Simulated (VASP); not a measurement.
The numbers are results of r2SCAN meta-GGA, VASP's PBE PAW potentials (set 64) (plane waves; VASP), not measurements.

Gaps are without spin-orbit coupling.

```json
{
 "volume_per_atom": "39.20 Å³/atom",
 "band gap (over mesh and band path)": "1.31 eV",
 "smallest direct gap (over mesh and band path)": "1.88 eV"
}
```

Problem. Which relaxed crystal gives these values?
A) BaS2, C2/c (15)
B) BeTe, F-43m (216)
C) Al2O3, Pnnm (58)
D) CsAu, Pm-3m (221)

Solution. D, CsAu, Pm-3m (221)
